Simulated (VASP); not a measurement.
These are HSE06 screened hybrid, VASP's PBE PAW potentials (set 64) (plane waves; VASP) values and carry that method's errors.

VASP input:

KPOINTS:
```
Automatic mesh
0
Gamma
1 1 1
0 0 0
```

File POSCAR:
```
B31N32
14.497770
  0.4999999880   0.0000000000   0.0000000000
  0.0000000000   0.4999999880   0.0000000000
  0.0000000000   0.0000000000   0.4999999880
B N
31 32
Cart
  0.2501063876   0.4997378985   0.4997290030
  0.3750876488   0.1247716643   0.4995566214
  0.3750126202   0.4995736458   0.1247303130
  0.0000042552   0.4997291913   0.4996993594
  0.1250130230   0.1247291927   0.0000295374
  0.2500545183   0.2497686554   0.4997165833
  0.3750090225   0.3747192016   0.4999195362
  0.1250231658   0.4999403710   0.1246038854
  0.2499263730   0.1257548616   0.1255865062
  0.3742146537   0.2497703402   0.1255098278
  0.2500543786   0.4997310026   0.2496767709
  0.3741324649   0.1257271230   0.2498092823
  0.3750992430   0.4999010086   0.3746697128
  0.4999816069   0.2498149388   0.4997118320
  0.1250496629   0.3748107786   0.4995044135
  0.0001730660   0.1247964607   0.1246448646
  0.1259714100   0.2496863914   0.1255351508
  0.2500450811   0.3739994240   0.1254560752
  0.4999839234   0.4997407201   0.2496253081
  0.1254939774   0.1252097404   0.2493269814
  0.3742492414   0.3739611722   0.2496738592
  0.1250296065   0.4994198388   0.3747103681
  0.2503789958   0.1251977562   0.3742249687
  0.3741542011   0.2496582207   0.3737211622
  0.4998045973   0.3747611644   0.1246915461
  0.0000026103   0.2497804312   0.2496754654
  0.1259892768   0.3738931296   0.2497577016
  0.4997325878   0.1247416151   0.3747415707
  0.1255305475   0.2500515290   0.3741853867
  0.2499587750   0.3738529655   0.3737142408
  0.0002073789   0.3747986706   0.3746715287
  0.3129859559   0.0616463396   0.0616127093
  0.4382220102   0.1868590929   0.0615154770
  0.4381352706   0.0616579782   0.1867451845
  0.0624866327   0.0622375923   0.0621820921
  0.1875769034   0.1873264183   0.0622682267
  0.3124408043   0.3121820567   0.0622988114
  0.4375202631   0.4372750542   0.0621902262
  0.1875596053   0.0623649151   0.1872679754
  0.3180744610   0.1818303041   0.1816877849
  0.4374377960   0.3121805880   0.1872747894
  0.3124544226   0.0623515346   0.3121740791
  0.4374619435   0.1873203527   0.3121402867
  0.4375582442   0.0622243421   0.4372317325
  0.0618769298   0.3127397821   0.0615521633
  0.1871134785   0.4379780746   0.0614527944
  0.0626427730   0.1873130783   0.1872800883
  0.1820262622   0.3179091028   0.1815363730
  0.3124503096   0.4371709443   0.1872749100
  0.0618079095   0.0615247013   0.3126866372
  0.1807651502   0.1804026641   0.3189584236
  0.3181331078   0.3178153509   0.3176351119
  0.4382455114   0.4379464563   0.3125844378
  0.1870397704   0.0615132025   0.4379231992
  0.3124543979   0.1872900708   0.4370811370
  0.4381350585   0.3127176575   0.4378094087
  0.0618858074   0.4379026080   0.1867106590
  0.0626602407   0.3121563629   0.3121356399
  0.1875999119   0.4371587204   0.3121183211
  0.0618232219   0.1867586972   0.4379205733
  0.1875964883   0.3121452645   0.4370404889
  0.3129995992   0.4378544499   0.4378358533
  0.0625095799   0.4372717139   0.4372071287
```

INCAR:
```
SYSTEM = B31N32
PREC = Normal; ENCUT = 400; LREAL = Auto
LASPH = T; ISYM = 0
EDIFF = 1E-5; NELM = 50; NELMIN = 4
ALGO = Normal
ISMEAR = 0; SIGMA = 0.05
GGA = PE; LHFCALC = T; AEXX = 0.25
HFSCREEN = 0.2; PRECFOCK = Fast
ISPIN = 2; MAGMOM = 63*0.0159; NUPDOWN = 1
ISIF = 0
LWAVE = F; LCHARG = F; LORBIT = 10
```

POTCAR, in this order: B N (PBE.64 set). Program: vasp_gam. Read from the step before: WAVECAR.

The run wrote:

**OSZICAR**
```
       N       E                     dE             d eps       ncg     rms          rms(c)
DAV:   1    -0.634680756401E+03   -0.63468E+03   -0.82438E+00   636   0.841E+00    0.289E+00
DAV:   2    -0.634767370839E+03   -0.86614E-01   -0.35595E-01   698   0.156E+00    0.180E+00
DAV:   3    -0.634752924388E+03    0.14446E-01   -0.10744E-01   712   0.101E+00    0.104E+00
DAV:   4    -0.634750069845E+03    0.28545E-02   -0.22125E-02   744   0.417E-01    0.667E-01
DAV:   5    -0.634747620633E+03    0.24492E-02   -0.18120E-03   706   0.122E-01    0.382E-01
DAV:   6    -0.634746805831E+03    0.81480E-03   -0.87613E-04   721   0.805E-02    0.200E-01
DAV:   7    -0.634746581222E+03    0.22461E-03   -0.19154E-04   706   0.411E-02    0.108E-01
DAV:   8    -0.634746511869E+03    0.69353E-04   -0.67464E-05   705   0.254E-02    0.589E-02
DAV:   9    -0.634746495296E+03    0.16573E-04   -0.28754E-05   569   0.148E-02    0.324E-02
DAV:  10    -0.634746491309E+03    0.39866E-05   -0.76846E-06   418   0.735E-03
   1 F= -.63474649E+03 E0= -.63474649E+03  d E =-.135820E-11  mag=     1.0000
```

OUTCAR:
```
------------------------ aborting loop because EDIFF is reached ----------------------------------------
  volume of cell :      380.90
      direct lattice vectors                 reciprocal lattice vectors
     7.248884826  0.000000000  0.000000000     0.137952254  0.000000000  0.000000000
     0.000000000  7.248884826  0.000000000     0.000000000  0.137952254  0.000000000
     0.000000000  0.000000000  7.248884826     0.000000000  0.000000000  0.137952254
  FREE ENERGIE OF THE ION-ELECTRON SYSTEM (eV)
  ---------------------------------------------------
  free  energy   TOTEN  =      -634.7464913091 eV

  energy  without entropy=     -634.7464913091  energy(sigma->0) =     -634.74649131

  exchange ACFDT corr.  =         0.00000000  see jH, gK, PRB 81, 115126

 total charge

# of ion       s       p       d       tot
------------------------------------------
    1        0.682   1.357   0.000   2.039
    2        0.675   1.344   0.000   2.019
    3        0.675   1.345   0.000   2.020
    4        0.674   1.342   0.000   2.017
    5        0.676   1.346   0.000   2.021
    6        0.674   1.343   0.000   2.017
    7        0.675   1.345   0.000   2.020
    8        0.675   1.344   0.000   2.020
    9        0.679   1.354   0.000   2.033
   10        0.679   1.355   0.000   2.034
   11        0.674   1.343   0.000   2.017
   12        0.679   1.354   0.000   2.033
   13        0.675   1.344   0.000   2.019
   14        0.682   1.356   0.000   2.039
   15        0.675   1.344   0.000   2.019
   16        0.675   1.344   0.000   2.019
   17        0.679   1.354   0.000   2.033
   18        0.679   1.356   0.000   2.034
   19        0.682   1.357   0.000   2.039
   20        0.681   1.362   0.000   2.042
   21        0.679   1.356   0.000   2.034
   22        0.676   1.345   0.000   2.021
   23        0.680   1.362   0.000   2.042
   24        0.679   1.355   0.000   2.034
   25        0.675   1.345   0.000   2.020
   26        0.674   1.343   0.000   2.017
   27        0.679   1.354   0.000   2.033
   28        0.676   1.345   0.000   2.021
   29        0.680   1.361   0.000   2.042
   30        0.679   1.354   0.000   2.033
   31        0.675   1.344   0.000   2.019
   32        1.231   2.701   0.000   3.932
   33        1.231   2.704   0.000   3.935
   34        1.231   2.701   0.000   3.932
   35        1.229   2.719   0.000   3.947
   36        1.227   2.717   0.000   3.945
   37        1.227   2.717   0.000   3.944
   38        1.229   2.718   0.000   3.947
   39        1.227   2.717   0.000   3.944
   40        1.254   2.605   0.000   3.860
   41        1.227   2.717   0.000   3.943
   42        1.227   2.717   0.000   3.944
   43        1.227   2.717   0.000   3.945
   44        1.229   2.719   0.000   3.947
   45        1.231   2.701   0.000   3.932
   46        1.231   2.704   0.000   3.935
   47        1.227   2.717   0.000   3.944
   48        1.255   2.605   0.000   3.860
   49        1.227   2.717   0.000   3.943
   50        1.232   2.700   0.000   3.932
   51        1.266   2.574   0.000   3.839
   52        1.255   2.605   0.000   3.860
   53        1.231   2.704   0.000   3.935
   54        1.232   2.700   0.000   3.932
   55        1.227   2.717   0.000   3.944
   56        1.231   2.701   0.000   3.932
   57        1.231   2.701   0.000   3.932
   58        1.227   2.717   0.000   3.944
   59        1.227   2.717   0.000   3.945
   60        1.232   2.700   0.000   3.932
   61        1.227   2.717   0.000   3.944
   62        1.231   2.701   0.000   3.932
   63        1.229   2.719   0.000   3.947
--------------------------------------------------
tot         60.439 128.138   0.000 188.577

 magnetization (x)

# of ion       s       p       d       tot
------------------------------------------
    1       -0.001   0.003   0.000   0.003
    2       -0.000  -0.001   0.000  -0.002
    3       -0.001  -0.003   0.000  -0.004
    4       -0.000  -0.000   0.000  -0.000
    5        0.001   0.001   0.000   0.002
    6       -0.000  -0.000   0.000  -0.000
    7       -0.001  -0.003   0.000  -0.004
    8       -0.000  -0.001   0.000  -0.002
    9       -0.003  -0.008   0.000  -0.011
   10       -0.003  -0.013   0.000  -0.017
   11       -0.000  -0.000   0.000  -0.000
   12       -0.003  -0.008   0.000  -0.011
   13       -0.000  -0.001   0.000  -0.002
   14       -0.001   0.003   0.000   0.003
   15       -0.000  -0.001   0.000  -0.002
   16       -0.000  -0.001   0.000  -0.002
   17       -0.003  -0.008   0.000  -0.011
   18       -0.003  -0.013   0.000  -0.017
   19       -0.001   0.003   0.000   0.003
   20        0.004   0.015   0.000   0.019
   21       -0.003  -0.013   0.000  -0.017
   22        0.001   0.001   0.000   0.002
...
```
(Selected blocks of OUTCAR.)

The supercell is sampled at Γ alone, which is coarse: total energies, pressure and levels can be off, energies of defects by several tenths of an eV.

The cell is a supercell with a defect, built from BN (zinc blende): vac_B, neutral. NUPDOWN = 1 holds the total moment at 1 μB. Of the four nitrogens around the vacancy, three carry moments up and one down, a broken-symmetry doublet. The high-spin state with all four parallel (3 μB) is not tried here and may well lie lower, so this energy need not be the ground state's. The cell's shape comes from a PBE relaxation.
